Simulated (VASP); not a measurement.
# A VASP study of InSe (SCAN): structure first, properties next, part 2 of 6

How well does SCAN reproduce what experiment finds for InSe? The cell is relaxed first, and properties follow on it. Left out of this account: 1 further run (bands with SCAN: it shows nothing beyond the runs told). The start is a computed cell from the Materials Project.

VASP 6.6.1, plane waves and PAW; the level of theory is named at each step.

Still holding for the runs below: The bonds form layers, held to each other by dispersion, which SCAN holds only at short range, so the spacing between them may come out too wide.

So far, gap on the k-mesh (eV): step 2 (full relaxation (SCAN)) 0.829. The relaxed cell has a = 4.026, c = 17.226 Å (conventional setting).

### 3. Second relaxation

Level of this step: SCAN; plane waves and PAW (In_d, Se) (VASP).

A relaxation keeps the plane waves of the cell it began with, so it is repeated from the new cell, on a basis made for it.

Contents of INCAR:

```
SYSTEM = InSe
PREC = Accurate
ENCUT = 400
EDIFF = 1E-06
NELM = 100
ISMEAR = 0
SIGMA = 0.05
LREAL = .FALSE.
ALGO = Normal
METAGGA = SCAN
LASPH = .TRUE.
NBANDS = 47
LORBIT = 11
LWAVE = .FALSE.
LCHARG = .FALSE.
KPAR = 4
IBRION = 2
NSW = 60
ISIF = 3
EDIFFG = -0.01
```

Contents of POSCAR:

```
InSe
1.0
    4.0261119693      0.0000000000      0.0000000000
   -2.0130559846      3.4867152439      0.0000000000
    0.0000000000      0.0000000000     17.2258901675
In Se
4 4
Direct
    0.3333333300      0.6666666700      0.3304684201
    0.6666666700      0.3333333300      0.8304684201
    0.6666666700      0.3333333300      0.6695315799
    0.3333333300      0.6666666700      0.1695315799
    0.3333333300      0.6666666700      0.5960620382
    0.6666666700      0.3333333300      0.0960620382
    0.6666666700      0.3333333300      0.4039379618
    0.3333333300      0.6666666700      0.9039379618
```

Contents of KPOINTS:

```
Automatic mesh
0
Gamma
8 8 2
0 0 0
```

PAW data sets: In_d and Se (PBE family, release 64).

The run is started by

```console
$ mpirun -np 4 vasp_std
```

The log of the run:

```text
[banner, memory and clock lines left out]
running    4 mpi-ranks, on    1 nodes
 distrk:  each k-point on    1 cores,    4 groups
 distr:  one band on    1 cores,    1 groups

 POSCAR found type information on POSCAR InSe
 POSCAR found :  2 types and       8 ions
 [... a notice as in an earlier step ...]

 LDA part: xc-table for (None), standard interpolation
 POSCAR, INCAR and KPOINTS ok, starting setup
 FFT: planning ... GRIDC
 FFT: planning ... GRID_SOFT
 FFT: planning ... GRID
 WAVECAR not read
 entering main loop
       N       E                     dE             d eps       ncg     rms          rms(c)
DAV:   1     0.534721281145E+03    0.53472E+03   -0.30115E+04  1888   0.153E+03
DAV:   2    -0.125584948116E+03   -0.66031E+03   -0.64112E+03  1902   0.425E+02
DAV:   3    -0.226531013786E+03   -0.10095E+03   -0.98145E+02  2345   0.187E+02
DAV:   4    -0.232491403122E+03   -0.59604E+01   -0.59287E+01  2225   0.465E+01
DAV:   5    -0.232734520205E+03   -0.24312E+00   -0.24306E+00  2592   0.881E+00    0.894E+00
DAV:   6    -0.218557817337E+03    0.14177E+02   -0.60680E+00  2434   0.396E+01    0.559E+00
DAV:   7    -0.218595597706E+03   -0.37780E-01   -0.18471E+00  2248   0.641E+00    0.380E+00
DAV:   8    -0.218623040926E+03   -0.27443E-01   -0.16485E-01  3091   0.277E+00    0.355E+00
DAV:   9    -0.218621354051E+03    0.16869E-02   -0.12186E-02  2497   0.797E-01    0.278E+00
DAV:  10    -0.218610499988E+03    0.10854E-01   -0.18746E-02  2251   0.105E+00    0.387E-01
DAV:  11    -0.218609652665E+03    0.84732E-03   -0.24086E-03  2555   0.272E-01    0.248E-01
DAV:  12    -0.218609644275E+03    0.83902E-05   -0.18589E-04  2539   0.111E-01    0.318E-01
DAV:  13    -0.218610055185E+03   -0.41091E-03   -0.10243E-03  2701   0.294E-01    0.595E-02
DAV:  14    -0.218609998445E+03    0.56740E-04   -0.83771E-05  2163   0.533E-02    0.541E-02
DAV:  15    -0.218610097345E+03   -0.98900E-04   -0.21763E-05  2837   0.319E-02    0.540E-02
DAV:  16    -0.218609957811E+03    0.13953E-03   -0.24094E-05  2442   0.441E-02    0.194E-02
DAV:  17    -0.218609975980E+03   -0.18168E-04   -0.30357E-06  1651   0.189E-02    0.152E-02
DAV:  18    -0.218609971740E+03    0.42391E-05   -0.48781E-07  1304   0.466E-03    0.105E-02
DAV:  19    -0.218609967485E+03    0.42551E-05   -0.30667E-07  1220   0.395E-03    0.653E-03
DAV:  20    -0.218609961237E+03    0.62479E-05   -0.14013E-07  1220   0.305E-03    0.177E-03
DAV:  21    -0.218609958555E+03    0.26829E-05   -0.44233E-08  1234   0.168E-03    0.695E-04
DAV:  22    -0.218609956881E+03    0.16734E-05   -0.21013E-08  1234   0.124E-03    0.302E-04
DAV:  23    -0.218609956540E+03    0.34103E-06   -0.11050E-08  1178   0.887E-04
   1 F= -.21860996E+03 E0= -.21860996E+03  d E =-.218610E+03
 curvature:   0.00 expect dE= 0.000E+00 dE for cont linesearch  0.000E+00
 trial: gam= 0.00000 g(F)=  0.240E-03 g(S)=  0.470E-03 ort = 0.000E+00 (trialstep = 0.100E+01)
 search vector abs. value=  0.709E-03
 bond charge predicted
       N       E                     dE             d eps       ncg     rms          rms(c)
DAV:   1    -0.218612517942E+03   -0.25611E-02   -0.14190E-01  2833   0.268E+00    0.312E-01
DAV:   2    -0.218610403304E+03    0.21146E-02   -0.77954E-03  2235   0.104E+00    0.129E-01
DAV:   3    -0.218609684130E+03    0.71917E-03   -0.13977E-03  2453   0.347E-01    0.656E-02
DAV:   4    -0.218609865890E+03   -0.18176E-03   -0.27531E-04  2056   0.105E-01    0.439E-02
DAV:   5    -0.218610040520E+03   -0.17463E-03   -0.23248E-05  2888   0.340E-02    0.332E-02
DAV:   6    -0.218610173620E+03   -0.13310E-03   -0.57173E-06  1939   0.168E-02    0.676E-03
DAV:   7    -0.218610188007E+03   -0.14388E-04   -0.29644E-06  1581   0.153E-02    0.385E-03
DAV:   8    -0.218610169273E+03    0.18734E-04   -0.15477E-06  1258   0.103E-02    0.423E-03
DAV:   9    -0.218610178606E+03   -0.93332E-05   -0.35325E-07  1129   0.491E-03    0.142E-03
DAV:  10    -0.218610183987E+03   -0.53809E-05   -0.14781E-07  1115   0.387E-03    0.798E-04
DAV:  11    -0.218610184050E+03   -0.62329E-07   -0.66378E-08  1080   0.182E-03
   2 F= -.21861018E+03 E0= -.21861018E+03  d E =-.227509E-03
 trial-energy change:   -0.000228  1 .order   -0.000351   -0.000709    0.000007
 step:   0.8852(harm=  0.9906)  dis= 0.00147  next Energy=  -218.610185 (dE=-0.228E-03)
 reached required accuracy - stopping structural energy minimisation
```

Run time: 3.2 min. Hardware: 4 MPI ranks of Intel Xeon 6975P-C (Granite Rapids), shared host; peak memory 1.5 GiB.

Parts of OUTCAR (step 3):

```text
  LATTYP: Found a hexagonal cell.
 ALAT       =     4.0261119693
 C/A-ratio  =     4.2785422509

 Found     20 irreducible k-points:

   dimension x,y,z NGX =    28 NGY =   28 NGZ =  112
   dimension x,y,z NGXF=    56 NGYF=   56 NGZF=  224

   ENCUT  =  400.0 eV  29.40 Ry    5.42 a.u.   6.57  6.57 28.09*2*pi/ulx,y,z

   NELECT =      76.0000    total number of electrons

 E-fermi :   3.7242

 k-point     1 :       0.0000    0.0000    0.0000
  band No.  band energies     occupation
    ...
     34       2.2134      2.00000
     35       2.2134      2.00000
     36       2.3004      2.00000
     37       2.3004      2.00000
     38       3.4516      2.00000
     39       4.2789      0.00000
     40       5.3382      0.00000
     41       6.0109      0.00000
     42       6.0338      0.00000
     43       7.9892      0.00000
    ...

 k-point     2 :       0.1250   -0.0000    0.0000
  band No.  band energies     occupation
    ...
     34       1.9946      2.00000
     35       2.0311      2.00000
     36       2.1428      2.00000
     37       2.4505      2.00000
     38       3.3376      2.00000
     39       5.1093      0.00000
     40       5.7582      0.00000
     41       6.5861      0.00000
     42       6.7036      0.00000
     43       7.3542      0.00000
    ...

  Total        0.0240998      0.0240998     -0.0029602      0.0000000      0.0000000      0.0000000
  in kB        0.1599012      0.1599012     -0.0196408      0.0000000      0.0000000      0.0000000
  external PRESSURE =       0.1000539 kB  Pullay stress =       0.0000000 kB

  energy-cutoff  :      400.00
  volume of cell :      241.47
      direct lattice vectors                 reciprocal lattice vectors
     4.026642910  0.000000000 -0.000000000     0.248345836  0.143382535  0.000000000
    -2.013321455  3.487175052 -0.000000000    -0.000000000  0.286765071  0.000000000
     0.000000000 -0.000000000 17.197076582     0.000000000  0.000000000  0.058149418

 POSITION                                       TOTAL-FORCE (eV/Angst)
 -----------------------------------------------------------------------------------
     -0.00000      2.32478      5.68144         0.000000     -0.000000      0.003553
      2.01332      1.16239     14.27997        -0.000000      0.000000      0.003553
      2.01332      1.16239     11.51564        -0.000000      0.000000     -0.003553
     -0.00000      2.32478      2.91710        -0.000000     -0.000000     -0.003553
     -0.00000      2.32478     10.25090         0.000000     -0.000000      0.003659
      2.01332      1.16239      1.65236        -0.000000      0.000000      0.003659
      2.01332      1.16239      6.94617        -0.000000      0.000000     -0.003659
     -0.00000      2.32478     15.54471         0.000000     -0.000000     -0.003659
 -----------------------------------------------------------------------------------
    total drift:                                0.000008     -0.000005      0.000007

  FREE ENERGIE OF THE ION-ELECTRON SYSTEM (eV)
  ---------------------------------------------------
  free  energy   TOTEN  =      -218.6101840496 eV

  energy  without entropy=     -218.6101840496  energy(sigma->0) =     -218.61018405

 total charge
# of ion       s       p       d       tot
------------------------------------------
    1        0.868   0.701   9.883  11.452
    2        0.868   0.701   9.883  11.452
    3        0.868   0.701   9.883  11.452
    4        0.868   0.701   9.883  11.452
    5        1.471   2.376   0.022   3.869
    6        1.471   2.376   0.022   3.869
    7        1.471   2.376   0.022   3.869
    8        1.471   2.376   0.022   3.869
--------------------------------------------------
tot          9.357  12.309  39.620  61.285

[... 4 parts as in an earlier step ...]

[... 7 further parts left out ...]
```

CONTCAR:

```
InSe
   1.00000000000000
     4.0266429097046084    0.0000000000000076   -0.0000000000000000
    -2.0133214548022913    3.4871750517782854   -0.0000000000000000
     0.0000000000000000   -0.0000000000000000   17.1970765823088882
  In              Se
     4     4
Direct
     0.3333333300000021    0.6666666699999979    0.3303722045990221
     0.6666666699999979    0.3333333300000021    0.8303722045990221
     0.6666666699999979    0.3333333300000021    0.6696277954009779
     0.3333333300000021    0.6666666699999979    0.1696277954009779
     0.3333333300000021    0.6666666699999979    0.5960840304785314
     0.6666666699999979    0.3333333300000021    0.0960840304785314
     0.6666666699999979    0.3333333300000021    0.4039159695214686
     0.3333333300000021    0.6666666699999979    0.9039159695214686
```

Relaxation path:

```
step  energy less that of the first step (eV)  largest force (eV/Å)  pressure (GPa)  volume (Å³)
   1                                   0.0000                0.0344           -0.05       241.82
   2                                  -0.0002                0.0037            0.01       241.47
```

```csv
"conventional cell, symmetrised",before,after,change
a (Å),4.026,4.027,+0.0 %
b (Å),4.026,4.027,+0.0 %
c (Å),17.226,17.197,-0.2 %
volume (Å³/atom),30.23,30.18,-0.1 %
```

Final coordinates:

```xyz
8
Lattice="4.0266 0.0000 0.0000 -2.0133 3.4872 0.0000 0.0000 0.0000 17.1971" Properties=species:S:1:pos:R:3 pbc="T T T"
In    0.0000    2.3248    5.6814
In    2.0133    1.1624   14.2800
In    2.0133    1.1624   11.5156
In    0.0000    2.3248    2.9171
Se    0.0000    2.3248   10.2509
Se    2.0133    1.1624    1.6524
Se    2.0133    1.1624    6.9462
Se    0.0000    2.3248   15.5447
```

This step gave:

```
free energy (TOTEN)             : -218.6102 eV
Fermi energy                    : 3.724 eV
pressure                        : 0.01001 GPa
SCF cycles over all ionic steps : 34
gap on the k-mesh               : 0.8273 eV
least direct gap on the k-mesh  : 0.8273 eV
```

It ends with a largest force of 0.004 eV/Å and a pressure of 0.01 GPa. The volume moved by only 0.14 %, so the volume is settled.

(Continued in part 3 of 6.)

[Lines on the potential files, build, host, timing and source positions are cut from VASP's logs without a mark.]

[Logs are printed without paths, hosts, clocks, repeated set-up lines and the standing remarks that a program may print on its own settings, such as how far it seeks lower states.]

[Hosts, paths, dates, database ids (printed as entryN), source tags and the programs' standing remarks are cut or masked in the printed files.]

[A measured line is paired with the nearest computed mode of its activity, which favours agreement.]

[In band tables of VASP the shares of atoms and orbitals are scaled to a sum of 1 inside the atoms' spheres.]
